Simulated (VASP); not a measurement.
# WSeS in VASP: single point with PBEsol

Aim: the single point of WSeS with PBEsol.

Everything below comes from runs of VASP 6.6.1. Logs are shortened: lines on timing, memory, paths and dates and some standing lists are left out, and cuts for length are marked.

## (1) The cell of the first run

The cell holds a sheet with vacuum, 3 atoms: a = 3.207 Å, b = 3.207 Å, c = 30.200 Å, α = 90.00°, β = 90.00°, γ = 120.00°.

## (2) Single point, PBEsol

File INCAR:

```
ALGO     = Normal         # electronic algorithm
DIPOL    = 0.5 0.5 0.284
EDIFF    = 1E-6           # SCF threshold, eV
ENCUT    = 400            # plane-wave cutoff, eV
GGA      = PS             # functional
GGA_COMPAT= F            
IDIPOL   = 3            
ISIF     = 2              # what is computed and relaxed
ISMEAR   = 0              # smearing method
LASPH    = T              # aspherical terms in the spheres
LCHARG   = F              # write CHGCAR
LDIPOL   = T            
LREAL    = F              # projectors in reciprocal space
LWAVE    = F              # write WAVECAR
NBANDS   = 20             # bands
NELM     = 120            # most SCF steps
NELMDL   = -8           
PREC     = Accurate       # precision mode
SIGMA    = 0.03           # smearing width, eV
```

File KPOINTS:

```
k-points
0
Gamma
  12 12 1
```

File POSCAR:

```
WSeS
1.0
    3.2070585406      0.0000000000      0.0000000000
   -1.6035292703      2.7773941675      0.0000000000
    0.0000000000      0.0000000000     30.1999999990
S W Se
1 1 1
Direct
    0.6666666667      0.3333333333      0.2313144794
    0.3333333333      0.6666666667      0.2820881786
    0.6666666667      0.3333333333      0.3385840970
```

Potentials or basis: VASP PAW PBE potentials, release 64 (S, W_sv, Se).

Command:

```bash
$ cat potpaw_PBE.64/S/POTCAR potpaw_PBE.64/W_sv/POTCAR potpaw_PBE.64/Se/POTCAR > POTCAR
$ mpirun -np 1 vasp_std > vasp.out
```

OUTCAR:

```text
EDIFF = 1E-6
   ENCUT = 400
   GGA = PS
   ISIF = 2
   ISMEAR = 0
   LASPH = T
   LREAL = F
   NELM = 120
   NELMDL = -8
   PREC = Accurate

 ion  position               nearest neighbor table
   1  0.667  0.333  0.231-   2 2.40   2 2.40   2 2.40
   2  0.333  0.667  0.282-   1 2.40   1 2.40   1 2.40   3 2.52   3 2.52   3 2.52
   3  0.667  0.333  0.339-   2 2.52   2 2.52   2 2.52

  LATTYP: Found a hexagonal cell.
 ALAT       =     3.2070585406
 C/A-ratio  =     9.4167286367

  Lattice vectors:

 A1 = (   3.2070585406,   0.0000000000,   0.0000000000)
 A2 = (  -1.6035292703,   2.7773941675,   0.0000000000)
 A3 = (   0.0000000000,   0.0000000000,  30.1999999990)

Analysis of symmetry for initial positions (statically):
=====================================================================
 Subroutine PRICEL returns:
 Original cell was already a primitive cell.

 Routine SETGRP: Setting up the symmetry group for a
 hexagonal supercell.

 Subroutine GETGRP returns: Found  6 space group operations
 (whereof  6 operations were pure point group operations)
 out of a pool of 24 trial point group operations.

The static configuration has the point symmetry C_3v.

Analysis of symmetry for dynamics (positions and initial velocities):
=====================================================================
 Subroutine PRICEL returns:
 Original cell was already a primitive cell.

 Routine SETGRP: Setting up the symmetry group for a
 hexagonal supercell.

 Subroutine GETGRP returns: Found  6 space group operations
 (whereof  6 operations were pure point group operations)
 out of a pool of 24 trial point group operations.

The dynamic configuration has the point symmetry C_3v.

 Subroutine INISYM returns: Found  6 space group operations
 (whereof  6 operations are pure point group operations),
 and found     1 'primitive' translations

----------------------------------------------------------------------------------------

                                     Primitive cell

  volume of cell :     268.9994

  direct lattice vectors                    reciprocal lattice vectors
     3.207058541  0.000000000  0.000000000     0.311812207  0.180024861  0.000000000
    -1.603529270  2.777394167  0.000000000     0.000000000  0.360049723  0.000000000
     0.000000000  0.000000000 30.199999999     0.000000000  0.000000000  0.033112583

  length of vectors
     3.207058541  3.207058541 30.199999999     0.360049723  0.360049723  0.033112583

  position of ions in fractional coordinates (direct lattice)
     0.666666667  0.333333333  0.231314479
     0.333333333  0.666666667  0.282088179
     0.666666667  0.333333333  0.338584097

  ion indices of the primitive-cell ions
   primitive index   ion index
                 1           1
                 2           2
                 3           3

----------------------------------------------------------------------------------------

 KPOINTS: k-points

Automatic generation of k-mesh.
 Grid dimensions read from file:
 generate k-points for:   12   12    1

 Generating k-lattice:

  Cartesian coordinates                     Fractional coordinates (reciprocal lattice)
     0.025984351  0.015002072  0.000000000     0.083333333  0.000000000  0.000000000
     0.000000000  0.030004144  0.000000000     0.000000000  0.083333333  0.000000000
     0.000000000  0.000000000  0.033112583     0.000000000  0.000000000  1.000000000

  Length of vectors
     0.030004144  0.030004144  0.033112583

  Shift w.r.t. Gamma in fractional coordinates (k-lattice)
     0.000000000  0.000000000  0.000000000

 Subroutine IBZKPT returns following result:
 ===========================================

 Found     19 irreducible k-points:

 Following reciprocal coordinates:
            Coordinates               Weight
  0.000000  0.000000  0.000000      1.000000
  0.083333 -0.000000  0.000000      6.000000
  0.166667  0.000000  0.000000      6.000000
  0.250000 -0.000000  0.000000      6.000000
  0.333333 -0.000000  0.000000      6.000000
  0.416667 -0.000000  0.000000      6.000000
[... 11 lines left out ...]
  0.333333  0.250000  0.000000     12.000000
  0.333333  0.333333  0.000000      2.000000
   k-points           NKPTS =     19   k-points in BZ     NKDIM =     19   number of bands    NBANDS=     20
   number of dos      NEDOS =    301   number of ions     NIONS =      3
   total plane-waves  NPLWV = 115200
   dimension x,y,z NGX =    24 NGY =   24 NGZ =  200
   dimension x,y,z NGXF=    48 NGYF=   48 NGZF=  400
   ions per type =               1   1   1
   NGX,Y,Z   is equivalent  to a cutoff of  12.44, 12.44, 11.01 a.u.
   NGXF,Y,Z  is equivalent  to a cutoff of  24.88, 24.88, 22.02 a.u.
 SYSTEM =  unknown system
   PREC   = accura    normal or accurate (medium, high low for compatibility)
   ISTART =      0    job   : 0-new  1-cont  2-samecut
   ICHARG =      2    charge: 1-file 2-atom 10-const
   ISPIN  =      1    spin polarized calculation?
   LNONCOLLINEAR =      F non collinear calculations
   LSORBIT =      F    spin-orbit coupling
   LASPH  =      T    aspherical Exc in radial PAW
   ENCUT  =  400.0 eV  29.40 Ry    5.42 a.u.   5.23  5.23 49.25*2*pi/ulx,y,z
   NELM   =    120;   NELMIN=  2; NELMDL= -8     # of ELM steps
   EDIFF  = 0.1E-05   stopping-criterion for ELM
   LREAL  =      F    real-space projection
   EDIFFG = 0.1E-04   stopping-criterion for IOM
   NSW    =      0    number of steps for IOM
   IBRION =     -1    ionic relax: 0-MD 1-quasi-New 2-CG
   NFREE  =      0    steps in history (QN), initial steepest desc. (CG)
   ISIF   =      2    stress and relaxation
   ISYM   =      2    0-nonsym 1-usesym 2-fastsym
   POTIM  = 0.5000    time-step for ionic-motion
   TEBEG  =    0.0;   TEEND  =   0.0 temperature during run
   PSTRESS=    0.0 pullay stress
   NELECT =      26.0000    total number of electrons
   NUPDOWN=      -1.0000    fix difference up-down
   EMIN   =  10.00;   EMAX   =-10.00  energy-range for DOS
   EFERMI =   0.00;   METHOD = LEGACY
   ISMEAR =     0;   SIGMA  =   0.03  broadening in eV -4-tet -1-fermi 0-gaus
   EFERMI_NEDOS =   21; number of points for ismear=-14 and -15
   IALGO  =     38    algorithm
   IMIX   =      4    mixing-type and parameters
     AMIX     =   0.40;   BMIX     =  1.00
     AMIX_MAG =   1.60;   BMIX_MAG =  1.00
  volume/ion in A,a.u.               =      89.67       605.10
  Fermi-wavevector in a.u.,A,eV,Ry     =   0.751304  1.419758  7.679906  0.564457
  Thomas-Fermi vector in A             =   1.848254
   LORBIT       =      0    0 simple, 1 ext, 2 COOP (PROOUT), +10 PAW based schemes
   GGA     = PS    functional components
   LHFCALC =     F    Hartree Fock is set to
   AEXX    =    0.0000 exact exchange contribution
   IVDW    =     0    specifies the selected vdW correction
   LEPSILON=     F    determine dielectric tensor
   LRPA    =     F    only Hartree local field effects (RPA)
 non-spin polarized calculation
 Gauss-broadening in eV      SIGMA  =   0.03
  energy-cutoff  :      400.00
  volume of cell :      269.00
 maximum number of plane-waves:      4928
 NGX is ok and might be reduce to    24
   NGX = 11   NGY = 11   NGZ = 99

 number of electron      26.0000001 magnetization

 dipolmoment           0.000000      0.000000     -0.033393 electrons x Angstroem

 Free energy of the ion-electron system (eV)
  ---------------------------------------------------
  ext. energy  EPLUGINS =         0.00000000
  ---------------------------------------------------
  free energy    TOTEN  =       -24.21273236 eV

  energy without entropy =      -24.21273236  energy(sigma->0) =      -24.21273236

 E-fermi :  -2.6729     XC(G=0):  -2.6561

 val. band max:       -2.9756631148   @ k =   0.3333   0.3333   0.0000
 cond. band min:      -1.1490216032   @ k =   0.1667   0.1667   0.0000
 fundamental gap:      1.8266415116
 Fermi energy:        -2.6728505328

 k-point     1 :       0.0000    0.0000    0.0000
  band No.  band energies     occupation
      1     -76.8696      2.00000
      2     -41.1432      2.00000
      3     -40.9683      2.00000
      4     -40.9683      2.00000
      5     -17.8982      2.00000
      6     -16.3251      2.00000
[... 12 lines left out ...]
     19       2.2326      0.00000
     20       2.4154      0.00000

 k-point     2 :       0.0833   -0.0000    0.0000
  band No.  band energies     occupation
      1     -76.8686      2.00000
      2     -41.1393      2.00000
      3     -40.9895      2.00000
      4     -40.9732      2.00000
      5     -17.7839      2.00000
      6     -16.2737      2.00000
[... 12 lines left out ...]
     19       2.4512      0.00000
     20       2.5871      0.00000

 k-point     3 :       0.1667    0.0000    0.0000
  band No.  band energies     occupation
      1     -76.8658      2.00000
      2     -41.1285      2.00000
      3     -41.0470      2.00000
      4     -40.9867      2.00000
      5     -17.4566      2.00000
      6     -16.1276      2.00000
[... 12 lines left out ...]
     19       2.8834      0.00000
     20       3.0108      0.00000

 k-point     4 :       0.2500   -0.0000    0.0000
  band No.  band energies     occupation
      1     -76.8620      2.00000
      2     -41.1247      2.00000
      3     -41.1138      2.00000
      4     -41.0050      2.00000
      5     -16.9643      2.00000
      6     -15.9119      2.00000
[... 314 lines left out ...]
 k-point    18 :       0.3333    0.2500    0.0000
  band No.  band energies     occupation
      1     -76.8531      2.00000
      2     -41.2238      2.00000
      3     -41.1309      2.00000
      4     -41.0790      2.00000
      5     -15.4806      2.00000
      6     -15.2574      2.00000
[... 12 lines left out ...]
     19       4.5561      0.00000
     20       5.9015      0.00000

 k-point    19 :       0.3333    0.3333    0.0000
  band No.  band energies     occupation
      1     -76.8526      2.00000
      2     -41.1995      2.00000
      3     -41.1682      2.00000
      4     -41.0770      2.00000
      5     -15.3854      2.00000
      6     -15.2047      2.00000
[... 12 lines left out ...]
     19       3.9215      0.00000
     20       6.1942      0.00000

------------------------ aborting loop because EDIFF is reached ----------------------------------------

 vacuum level on the upper side and lower side of the slab       (xc-potential included)        -0.339         0.326

  FORCE on cell =-STRESS in cart. coord.  units (eV):
  Direction    XX          YY          ZZ          XY          YZ          ZX
  --------------------------------------------------------------------------------------
  -------------------------------------------------------------------------------------
  Total        0.0818790      0.0818790      0.1178277      0.0000000      0.0000000      0.0000000
  in kB        0.4876766      0.4876766      0.7017893      0.0000000      0.0000000      0.0000000
  external PRESSURE =       0.5590475 kB  Pullay stress =       0.0000000 kB

 VOLUME and BASIS-vectors are now :
 -----------------------------------------------------------------------------
  energy-cutoff  :      400.00
  volume of cell :      269.00
      direct lattice vectors                 reciprocal lattice vectors
     3.207058541  0.000000000  0.000000000     0.311812207  0.180024861  0.000000000
    -1.603529270  2.777394167  0.000000000     0.000000000  0.360049723  0.000000000
     0.000000000  0.000000000 30.199999999     0.000000000  0.000000000  0.033112583

 POSITION                                       TOTAL-FORCE (eV/Angst)
 -----------------------------------------------------------------------------------
      1.60353      0.92580      6.98570         0.000000     -0.000000     -0.023602
     -0.00000      1.85160      8.51906        -0.000000      0.000000     -0.039538
      1.60353      0.92580     10.22524         0.000000      0.000000      0.063139
 -----------------------------------------------------------------------------------
    total drift:                                0.000000     -0.000000     -0.000527

  FREE ENERGIE OF THE ION-ELECTRON SYSTEM (eV)
  ---------------------------------------------------
  free  energy   TOTEN  =       -24.2127323632 eV

  energy  without entropy=      -24.2127323632  energy(sigma->0) =      -24.21273236

 vacuum level on the upper side and lower side of the slab         2.125         2.803
```

Run time: 2.2 min. Hardware: 1 thread of Intel Xeon (Emerald Rapids), shared host; peak memory 0.36 GiB.

Results:

```yaml
Free_energy: -24.2127 eV
Largest_force: 0.063 eV/Å
Band_gap_on_the_k_mesh: 1.83 eV
```

Forces on the atoms (eV/Å):
```
S    0.000  0.000 -0.024
W    0.000  0.000 -0.040
Se   0.000  0.000  0.063
```

Caveat: the PAW data sets were made with another functional, which shifts forces and pressure a little; spin-orbit coupling is left out, which moves the levels of the heavy elements.
